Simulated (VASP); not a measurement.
# AlC3H9 in VASP: settings compared, part 3 of 3

VASP 6.6.1. Earlier steps stand in the parts before.

### 5 Single point, RPBE+D3(BJ)

File INCAR:

```
PREC = Accurate
ENCUT = 400
EDIFF = 1E-7
ISMEAR = 0
SIGMA = 0.01
LREAL = False
LASPH = True
NELM = 60
ALGO = Normal
ISIF = 2
LWAVE = False
LCHARG = False
GGA = RP
IVDW = 12
NBANDS = 24
ISYM = 0
```

File KPOINTS:

```
regular mesh
0
Gamma
  1 1 1
```

File POSCAR:

```
AlH9C3                                  
1.0
   15.2819854619      0.0000000000      0.0000000000
    0.0000000000     15.7819854619      0.0000000000
    0.0000000000      0.0000000000     16.2819854619
  Al              C               H             
     1     3     9
Selective dynamics
Direct
     0.5005751793000002    0.5030898572000027    0.5001801658000034   F   F   F
     0.5494805722356698    0.4185978943585602    0.5760254493676656   T   T   T
     0.3963278483586036    0.5686436129765727    0.5310676356639704   T   T   T
     0.5557802140583713    0.5222368272876372    0.3927567250213447   T   T   T
     0.6037434670420690    0.3823209598236220    0.5488269791741276   T   T   T
     0.5746444059573894    0.4489319065485531    0.6323445919410039   T   T   T
     0.4993974413997969    0.3730007858616574    0.5966086009567548   T   T   T
     0.3878203852645996    0.6258101462084393    0.4931510678069243   T   T   T
     0.3364034468449175    0.5303434743505197    0.5235822485854498   T   T   T
     0.3976987671916522    0.5883092241302764    0.5959923920700647   T   T   T
     0.5120573085379548    0.5022226196259332    0.3424006905304213   T   T   T
     0.6178168553633986    0.4876786199131026    0.3852562322421447   T   T   T
     0.5688840622858907    0.5900712898048532    0.3821182955781692   T   T   T
```

Potentials or basis: VASP PAW PBE potentials, release 64 (Al, C, H).

Run with:

```sh
$ cat potpaw_PBE.64/Al/POTCAR potpaw_PBE.64/C/POTCAR potpaw_PBE.64/H/POTCAR > POTCAR
$ mpirun -np 4 vasp_gam > vasp.out
```

OUTCAR:

```text
PREC = Accurate
   ENCUT = 400
   EDIFF = 1E-7
   ISMEAR = 0
   LREAL = False
   LASPH = True
   NELM = 60
   ISIF = 2
   GGA = RP
   IVDW = 12
   ISYM = 0
 IVDW          = 12

 ion  position               nearest neighbor table
   1  0.501  0.503  0.500-   3 1.97   2 1.97   4 1.97
   2  0.549  0.419  0.576-   5 1.10   7 1.10   6 1.10   1 1.97
   3  0.396  0.569  0.531-   8 1.10  10 1.10   9 1.10   1 1.97
   4  0.556  0.522  0.393-  12 1.10  13 1.10  11 1.10   1 1.97
   5  0.604  0.382  0.549-   2 1.10
   6  0.575  0.449  0.632-   2 1.10
   7  0.499  0.373  0.597-   2 1.10
   8  0.388  0.626  0.493-   3 1.10
   9  0.336  0.530  0.524-   3 1.10
  10  0.398  0.588  0.596-   3 1.10
  11  0.512  0.502  0.342-   4 1.10
  12  0.618  0.488  0.385-   4 1.10
  13  0.569  0.590  0.382-   4 1.10

IMPORTANT INFORMATION: All symmetrisations will be switched off!
NOSYMM: (Re-)initialisation of all symmetry stuff for point group C_1.

----------------------------------------------------------------------------------------

                                     Primitive cell

  volume of cell :    3926.8904

  direct lattice vectors                    reciprocal lattice vectors
    15.281985462  0.000000000  0.000000000     0.065436523  0.000000000  0.000000000
     0.000000000 15.781985462  0.000000000     0.000000000  0.063363384  0.000000000
     0.000000000  0.000000000 16.281985462     0.000000000  0.000000000  0.061417571

  length of vectors
    15.281985462 15.781985462 16.281985462     0.065436523  0.063363384  0.061417571

  position of ions in fractional coordinates (direct lattice)
     0.500575179  0.503089857  0.500180166
     0.549480572  0.418597894  0.576025449
     0.396327848  0.568643613  0.531067636
     0.555780214  0.522236827  0.392756725
     0.603743467  0.382320960  0.548826979
[... 102 lines left out ...]
   LRPA    =     F    only Hartree local field effects (RPA)
 non-spin polarized calculation
 Gauss-broadening in eV      SIGMA  =   0.01
  energy-cutoff  :      400.00
  volume of cell :     3926.89
 maximum number of plane-waves:     35650
 NGX is ok and might be reduce to    98
   NGX = 49   NGY = 51   NGZ = 53

 number of electron      24.0000003 magnetization

 Free energy of the ion-electron system (eV)
  ---------------------------------------------------
  ext. energy  EPLUGINS =         0.00000000
  ---------------------------------------------------
  free energy    TOTEN  =       -63.03987596 eV

  energy without entropy =      -63.03987596  energy(sigma->0) =      -63.03987596

 E-fermi :  -6.0037     XC(G=0):  -0.4919

 val. band max:       -6.0969431461   @ k =   0.0000   0.0000   0.0000
 cond. band min:      -0.9920326007   @ k =   0.0000   0.0000   0.0000
 fundamental gap:      5.1049105454
 Fermi energy:        -6.0036612079

 k-point     1 :       0.0000    0.0000    0.0000
  band No.  band energies     occupation
      1     -16.4906      2.00000
      2     -16.1509      2.00000
      3     -16.1423      2.00000
      4      -9.2699      2.00000
      5      -9.2491      2.00000
      6      -9.2312      2.00000
[... 16 lines left out ...]
     23       0.8329      0.00000
     24       0.8839      0.00000

------------------------ aborting loop because EDIFF is reached ----------------------------------------

 Edisp (eV)   -1.20929

 E8    (eV) :    -0.6107

  FORCE on cell =-STRESS in cart. coord.  units (eV):
  Direction    XX          YY          ZZ          XY          YZ          ZX
  --------------------------------------------------------------------------------------
  -------------------------------------------------------------------------------------
  Total      -0.92139    -0.83698    -0.85622     0.11276     0.03206     0.02741
  in kB      -0.37593    -0.34149    -0.34934     0.04601     0.01308     0.01118
  external pressure =       -0.36 kB  Pullay stress =        0.00 kB

 VOLUME and BASIS-vectors are now :
 -----------------------------------------------------------------------------
  energy-cutoff  :      400.00
  volume of cell :     3926.89
      direct lattice vectors                 reciprocal lattice vectors
    15.281985462  0.000000000  0.000000000     0.065436523  0.000000000  0.000000000
     0.000000000 15.781985462  0.000000000     0.000000000  0.063363384  0.000000000
     0.000000000  0.000000000 16.281985462     0.000000000  0.000000000  0.061417571

 POSITION                                       TOTAL-FORCE (eV/Angst)
 -----------------------------------------------------------------------------------
      7.64978      7.93976      8.14393         0.045860      0.001674     -0.023732
      8.39715      6.60631      9.37884        -0.002895     -0.025067      0.028991
      6.05668      8.97433      8.64684        -0.026371      0.016321      0.013841
      8.49343      8.24193      6.39486         0.008642      0.012988     -0.032423
      9.22640      6.03378      8.93599        -0.003944      0.001746     -0.016196
      8.78171      7.08504     10.29583        -0.000951      0.035735      0.006801
      7.63178      5.88669      9.71397        -0.027682     -0.008925     -0.003998
      5.92667      9.87653      8.02948         0.012725      0.008390     -0.010161
      5.14091      8.36987      8.52496        -0.001432     -0.038318     -0.013068
      6.07763      9.28469      9.70394         0.021135     -0.000502      0.017975
      7.82525      7.92607      5.57496        -0.029961     -0.017493      0.000486
      9.44147      7.69654      6.27274         0.004477     -0.007595      0.012672
      8.69368      9.31250      6.22164         0.000398      0.021045      0.018812
 -----------------------------------------------------------------------------------
    total drift:                               -0.000492     -0.000428      0.000247

  FREE ENERGIE OF THE ION-ELECTRON SYSTEM (eV)
  ---------------------------------------------------
  free  energy   TOTEN  =       -64.2491661079 eV

  energy  without entropy=      -64.2491661079  energy(sigma->0) =      -64.24916611
```

OSZICAR:

```text
N       E                     dE             d eps       ncg     rms          rms(c)
DAV:   1     0.104568022682E+03    0.10457E+03   -0.54423E+03    64   0.428E+02
DAV:   2    -0.166234249938E+02   -0.12119E+03   -0.11649E+03    80   0.937E+01
DAV:   3    -0.671956587717E+02   -0.50572E+02   -0.50391E+02    64   0.587E+01
[... 23 lines left out ...]
DAV:  27    -0.630398753370E+02   -0.70668E-06   -0.11724E-08    40   0.484E-04    0.108E-04
DAV:  28    -0.630398755566E+02   -0.21962E-06    0.60018E-10    56   0.228E-04    0.911E-05
DAV:  29    -0.630398757772E+02   -0.22062E-06    0.83489E-11    64   0.277E-04    0.334E-05
DAV:  30    -0.630398758943E+02   -0.11713E-06    0.27588E-09    48   0.144E-04    0.265E-05
DAV:  31    -0.630398759646E+02   -0.70294E-07    0.34709E-09    64   0.752E-05
   1 F= -.64249166E+02 E0= -.64249166E+02  d E =-.914543E-40
```

Wall time 47 s (4 MPI ranks of Intel Xeon 6975P-C (Granite Rapids), shared host); peak memory 0.7 GiB.

Results:

```yaml
Free_energy: -64.2492 eV
Largest_force: 0.052 eV/Å
Gap_between_the_frontier_levels: 5.10 eV
Dispersion_energy_per_atom: -0.093 eV
```

Forces in eV/Å, atoms in the order of the input:
```
Al   0.046  0.002 -0.024
C   -0.003 -0.025  0.029
C   -0.026  0.016  0.014
C    0.009  0.013 -0.032
H   -0.004  0.002 -0.016
H   -0.001  0.036  0.007
H   -0.028 -0.009 -0.004
H    0.013  0.008 -0.010
H   -0.001 -0.038 -0.013
H    0.021 -0.001  0.018
H   -0.030 -0.017  0.000
H    0.004 -0.008  0.013
H    0.000  0.021  0.019
```

Levels at points of the mesh, in eV from the valence-band top:
```csv
k point,band 8,band 9,band 10,band 11,band 12,band 13,band 14,band 15,band 16,band 17
"(0.00, 0.00, 0.00)",-2.89,-2.74,-2.61,-0.03,0.00,5.10,5.23,6.11,6.14,6.33
```

Caveat: the cutoff is under 1.25 times the usual one of these potentials, so pressure, stress and relaxed cells hold a basis-set (Pulay) error; the PAW data sets were made with another functional, which shifts forces and pressure a little.

### 6 Single point, optB86b-vdW

Edit INCAR of step 5 so:

```diff
@@ -12,4 +12,7 @@
 LCHARG = False
-GGA = RP
-IVDW = 12
+GGA = MK
+LUSE_VDW = True
+AGGAC = 0.0
+PARAM1 = 0.1234
+PARAM2 = 1.0
 NBANDS = 24
```

KPOINTS is that of step 5.

POSCAR is that of step 5.

Potentials or basis: VASP PAW PBE potentials, release 64 (Al, C, H).

Run with:

```sh
$ cat potpaw_PBE.64/Al/POTCAR potpaw_PBE.64/C/POTCAR potpaw_PBE.64/H/POTCAR > POTCAR
$ mpirun -np 4 vasp_gam > vasp.out
```

It took 11 min on 4 MPI ranks of Intel Xeon 6975P-C (Granite Rapids), shared host; peak memory 2 GiB.

The run converged. Its results:

| Item | Value |
| --- | --- |
| Free energy | -57.4760 eV |
| Largest force | 0.073 eV/Å |
| Gap between the frontier levels | 5.01 eV |

Forces in eV/Å, atoms in the order of the input:
```
Al   0.048  0.002 -0.024
C   -0.038  0.038 -0.034
C    0.053 -0.032 -0.011
C   -0.029 -0.003  0.054
H    0.034 -0.036 -0.015
H    0.021  0.036  0.055
H   -0.046 -0.051  0.025
H   -0.013  0.054 -0.026
H   -0.054 -0.048 -0.011
H    0.001  0.023  0.062
H   -0.044 -0.024 -0.051
H    0.048 -0.023 -0.015
H    0.017  0.063 -0.010
```

Levels at points of the mesh, in eV from the valence-band top:
```csv
k point,band 8,band 9,band 10,band 11,band 12,band 13,band 14,band 15,band 16,band 17
"(0.00, 0.00, 0.00)",-2.87,-2.71,-2.61,-0.03,0.00,5.01,5.12,5.97,6.00,6.20
```

Caveat: the cutoff is under 1.25 times the usual one of these potentials, so pressure, stress and relaxed cells hold a basis-set (Pulay) error; the PAW data sets were made with another functional, which shifts forces and pressure a little.

### 7 Overview

```tsv
task	level	cell	atoms held fixed (from 0)	gap on the mesh (eV)	largest force (eV/Å)
relaxation of the atoms	PBE+D3(BJ)	atoms relaxed	[0]	5.06	-
single point	PBE	as given	-	5.06	0.05
single point	RPBE	as given	-	5.10	0.11
single point	RPBE+D3(BJ)	as given	-	5.10	0.05
single point	optB86b-vdW	as given	-	5.01	0.07
```

Alike in all rows: potentials or basis VASP PAW PBE potentials, release 64 (Al, C, H); no spin polarisation; k mesh 1 × 1 × 1; cutoff (eV) 400; smearing gaussian 0.01 eV.

On the cell as given the gap runs from 5.01 eV (optB86b-vdW) to 5.10 eV (RPBE).

Caveats: the cutoff is under 1.25 times the usual one of these potentials, so pressure, stress and relaxed cells hold a basis-set (Pulay) error; the PAW data sets were made with another functional, which shifts forces and pressure a little (some runs).

Total energies depend on the potentials used, so only differences within one code and one set of settings carry meaning.
